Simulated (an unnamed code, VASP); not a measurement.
# Cross-check of BP between VASP and the unnamed code, part 2 of 2

One calculation is typed for both programs; each brings its own data sets. How far apart do they land? The cell is generated by rule, not measured, and may not be a known phase. The cell is taken from a series of runs on this material, whose earlier steps may have relaxed, scaled, displaced or heated it; both programs get it as it stands.

VASP 6.6.1 and the unnamed code.

So far: The starting structure; VASP: zone-centre phonons, PBE.

The structure was built from a prototype and need not be the compound's stable phase.

## 3. The unnamed code: zone-centre phonons, PBE

Level of this step: the unnamed code beside VASP: Kohn-Sham DFT, plane waves, PBE (unnamed code).

The unnamed code runs on its PAW soft_1 files.

The same cell, functional, mesh and smearing now go to the unnamed code, which takes its cutoff from its data sets.

File input.yaml:

```yaml
crystal:
  lattice:
    - [3.066222355, 0.0, 0.0]
    - [-1.5331111775, 2.6554264531, 0.0]
    - [0.0, 0.0, 5.077006975]
  atoms:
    - { symbol: B, position: [0.0, 0.0, 0.0] }
    - { symbol: B, position: [0.0, 0.0, 0.5] }
    - { symbol: P, position: [0.3333333333, 0.6666666667, 0.25] }
    - { symbol: P, position: [0.6666666667, 0.3333333333, 0.75] }
kpoints:
  mp_grid: { grid: [15, 15, 8] }
hamiltonian:
  xc: pbe
  pseudopotentials: { kind: paw, paw: { folder: soft_1 } }
scf:
  occupations: { method: methfessel_paxton, width: 0.2 }
output:
  eigenvalues: true
phonons:
  method: dfpt
```

The run is started by

```bash
$ dft run input.yaml --threads 4 --pin off --max-ram 10240MiB --backend cpu --events-out ev --progress --plain --runs-dir out
```

Numbers of over 12 decimals in the logs are rounded to 6 here.

What it wrote:

```text
Engine: dft, aarch64-unknown-linux-gnu
Pseudopotentials: kind: paw
Pseudopotential: B, paw, valence charge 3, recommended cutoff 420 eV (normal), soft_1/B.paw
Pseudopotential: P, paw, valence charge 5, recommended cutoff 420 eV (normal), soft_1/P.paw
Functional definition: PBE
  parameter kappa = 0.804
  parameter beta = 0.066725
  exchange = pbe_x(kappa = kappa, mu = beta*pi^2/3)
  correlation = pbe_c(beta = beta)
Crystal: 4 atoms, lattice volume = 41.338 Å³
Basis set: ecut = 420 eV, 785 PW (Γ), exchange–correlation on 48×48×72 points (8 copies of the dense FFT grid, shifted against one another)
Bands: 12, of which v1, the nominal top of the filled ones, is band 8 counted from 1 (7 counted from 0)
Symmetry: 24 space group operations
k-points: 488 of 1800 (irreducible under 2 space group operations, time reversal used)
Non-local potential: B, projectors of the file, l = 0: 2, l = 1: 2, l = 2: 1
Non-local potential: P, projectors of the file, l = 0: 2, l = 1: 2, l = 2: 1
PAW form: soft (Blöchl's): semilocal exchange-correlation on the pseudo side does not see the compensation charge
PAW one-centre angular grid: B, 110 points (default); XC on 64 Gauss nodes
PAW one-centre angular grid: P, 110 points (default); XC on 64 Gauss nodes
Initial density: superposition of atomic densities (chi_scale 0.1, normalization cell, long waves kept (reshape's long-wave potential 0.00 eV rms))
Initial wavefunctions: pseudopotential atomic-orbital guess
Functional: x = pbe(κ = 0.804, μ = 0.219515), c = pbe(β = 0.066725)
SCF iter   1: F=—  HF=-1820.539953 eV  |F-HF|=—  |Δ(HF+E_count)|=         —  Δρ=5.23e-2  dr2=1.42e0  ethr=3.10e-3  ⟨swp⟩=5.4  Hψ=37452  notcnv=0
preconditioner: auto → none  [metal: Δε(μ)=0.004 eV  Ē_g=9.649 eV  σ=0.200 eV  W_gap=0.02  n_scr=2 (ndim 8)  ℏωp=23.1 eV  f_vac=0.000  D(μ)=1.11/eV (n_scr^D=2)  sad-step TF]
SCF iter   2: F=—  HF=-1820.275118 eV  |F-HF|=—  |Δ(HF+E_count)|=   2.65e-1  S|Δr|=    0.00e0  Δρ=3.09e-2  dr2=5.01e-1  ethr=3.10e-3  ⟨swp⟩=1.6  Hψ=10200  notcnv=0  defer=7
SCF iter   3: F=—  HF=-1820.133738 eV  |F-HF|=—  |Δ(HF+E_count)|=   1.41e-1  S|Δr|=    0.00e0  Δρ=1.59e-3  dr2=8.81e-4  ethr=3.10e-3  ⟨swp⟩=2.7  Hψ=11218  notcnv=0  defer=7
SCF iter   4: F=—  HF=-1820.134247 eV  |F-HF|=—  |Δ(HF+E_count)|=   5.08e-4  S|Δr|=    0.00e0  Δρ=2.97e-4  dr2=2.21e-5  ethr=5.51e-6  ⟨swp⟩=2.6  Hψ=10032  notcnv=0  defer=7
SCF iter   5: F=—  HF=-1820.134251 eV  |F-HF|=—  |Δ(HF+E_count)|=   4.34e-6  S|Δr|=    0.00e0  Δρ=3.57e-5  dr2=4.63e-7  ethr=1.38e-7  ⟨swp⟩=2.3  Hψ=9531  notcnv=0  defer=7
SCF iter   6: F=—  HF=-1820.134251 eV  |F-HF|=—  |Δ(HF+E_count)|=   1.23e-7  S|Δr|=    0.00e0  Δρ=4.37e-6  dr2=4.16e-9  ethr=2.90e-9  ⟨swp⟩=2.4  Hψ=9855  notcnv=0  defer=23
SCF iter   7: F=—  HF=-1820.134251 eV  |F-HF|=—  |Δ(HF+E_count)|=   4.15e-9  S|Δr|=    0.00e0  Δρ=3.87e-7  dr2=3.11e-11  ethr=2.60e-11  ⟨swp⟩=2.2  Hψ=9649  notcnv=0  defer=23
SCF iter   8: F=-1820.134251 eV  HF=-1820.134251 eV  |F-HF|=4.55e-13  |Δ(HF+E_count)|=  3.59e-11  S|Δr|=    0.00e0  Δρ=2.46e-8  dr2=8.72e-14  ethr=1.00e-12  ⟨swp⟩=5.6  Hψ=25543  notcnv=0
the search or the solves at the SCF's close seem to have found levels that the self-consistency loop had missed (the run counts 1). By its estimate they hold under 1e-12 electrons; where the run keeps them, the occupations were computed again with them
SCF 1 converged in 8 iterations: F = -1820.134251 eV  dr2 = 8.72e-14
  greatest PAW one-centre occupation: 0.793 electrons in one spin orbital (limit 2), on the P atom at site 3 (counted from 0), in its partial waves of l = 0
DFPT response loops at Γ: preconditioner auto → Kerker (q_TF=auto, 2.329 Å⁻¹) (partly filled bands, converged f_vac=0.000); β = 1.00, the filter's whole step (`scf.mixing.beta` (0.50) is not read by the response loops under this deck's `scf.mixing.preconditioner`; to damp them name `kerker` or `kerker_dos`, under which they read `scf.mixing.beta`, and type it under 1.00, their step now; both keys bind the ground state too); Broyden in place of MSR1
SCF converged after 8 iterations
Stability not checked: this state was not tested for a lower state beside it, because cold or Methfessel-Paxton smearing, or corrected tetrahedra, fill the levels in a way that the test cannot read (fill_not_monotonic; see scf.lower_state_search)
Free energy (F): -1820.134251 eV
Harris-Foulkes:  -1820.134251 eV  (|F-HF|=4.55e-13)
Internal energy: -1820.132741 eV  (E = F + TS)
E sigma→0 (E₀):  -1820.133874 eV
Entropy (-TS):   -0.001509 eV (-0.377 meV/atom)
Fermi energy:    11.615618 eV
--- Per-component energies (eV) ---
  E_band       = 77.498325
  E_kinetic    = 233.191629
  E_local      = -41.921975  (includes V_loc(G=0)·N_el)
  E_nonlocal   = 81.957051
  E_hartree    = 12.135540
  E_xc         = -211.802403
  E_vxc        = -200.093993  (∫ρ·V_xc dr)
  E_paw        = -1271.942175  (= ΣΔE_a)
  E_vpaw       = -19.905474  (= ΣTr[D̂ρ^β])
  E_aug_tail   = 0.000007  (compensation charges beyond the density's cutoff)
  E_ewald      = -621.750415
  E_smearing   = -0.001509  (= −TS)
  E_closure    = 0.000000  (closes the sum)
  Σ components = -1820.134251   (vs F -1820.134251, Δ=0.00e0)
--- Band table (eV; the first three rows and the last of 488) ---
  k-point 0: bands = [... 4 lower, 10.4686, 11.7867, 12.7186, 12.7186, 14.4829, 14.4829, 16.0859, 16.1855]
  k-point 1: bands = [... 4 lower, 10.5350, 11.1251, 12.6245, 12.6245, 14.4786, 14.4786, 16.1061, 16.2326]
  k-point 2: bands = [... 4 lower, 10.7309, 10.7309, 12.3377, 12.3377, 14.5569, 14.5569, 16.1589, 16.2836]
  k-point 487: bands = [... 4 lower, 4.8237, 7.1700, 8.1373, 9.4436, 10.5798, 14.3808, 16.5548, 17.5648]
--- Phonons (Γ-DFPT): 4 representative perturbations + reference, on 488 of 1800 k-points (Σ response iterations 12) ---
  k mesh reduced under 2 symmetry operations, with k and −k counted as one. Each operation leaves every solved perturbation unchanged. A smaller set is not used because it would not reduce the number of displacements times k-points to solve
  ASR residual: 8.597e-6 → 0.000e0 eV/Å²; symmetrization residual: 1.514e-6 eV/Å²
  ASR residual per site (eV/Å²): 8.60e-6 8.60e-6 6.46e-6 6.46e-6
  Γ frequencies (cm⁻¹): -440.99 -322.85 -322.85 0.00 0.00 0.00 187.12 187.12 271.01 271.01 277.85 391.89
  non-analytic LO–TO correction: not included (Born effective charges unavailable; polar crystals: no LO–TO splitting at Γ)
```

Run time: 24 s. Hardware: 4 threads of Arm Neoverse V1, shared host; peak memory 0.99 GiB.

## 4. Comparison

Known differences besides the potentials themselves: the cutoff is 420 eV in the unnamed code and 500 eV in VASP. Total energies have different zeros and are not compared.

The two programs side by side:

```tsv
quantity	unnamed code	VASP	difference
optical mode 1 (imaginary, printed as negative) (cm⁻¹)	-441.0	-440.5	-0.5
optical mode 2 to 3 (imaginary, printed as negative) (cm⁻¹)	-322.9	-321.6	-1.2
optical mode 4 to 5 (cm⁻¹)	187.1	186.8	+0.19 %
optical mode 6 to 7 (cm⁻¹)	271.0	273.1	-0.76 %
optical mode 8 (cm⁻¹)	277.9	277.5	+0.12 %
optical mode 9 (cm⁻¹)	391.9	392.3	-0.11 %
```

Modes are paired by rising frequency, not by their patterns, so a pair may set unlike modes beside each other; they are those without the splitting of longitudinal modes.

## 5. Outcome

| Item | Value |
| --- | --- |
| r.m.s. difference of the optical zone-centre modes, each program's sorted by frequency (zone-centre phonons, PBE) | 1.2 cm⁻¹ |
| difference in optical mode 6 to 7 (zone-centre phonons, PBE) | -0.8 % |

**Reading.** The r.m.s. difference of the optical zone-centre modes, each program's sorted by frequency is 1.2 cm⁻¹ (zone-centre phonons, PBE). Among the rows given in per cent, the largest difference of the zone-centre phonons, PBE pair is in optical mode 6 to 7, -0.8 %. How closely two codes agree says nothing of how well the functional describes the real material.

[Lines on the potential files, build, host, timing and source positions are cut from VASP's logs without a mark.]

[Logs are printed without paths, hosts, clocks, repeated set-up lines and the standing remarks that a program may print on its own settings, such as how far it seeks lower states.]

[Hosts, paths, dates, database ids (printed as entryN), source tags and the programs' standing remarks are cut or masked in the printed files.]

[VASP runs that did not converge can be left out without a line of their own.]
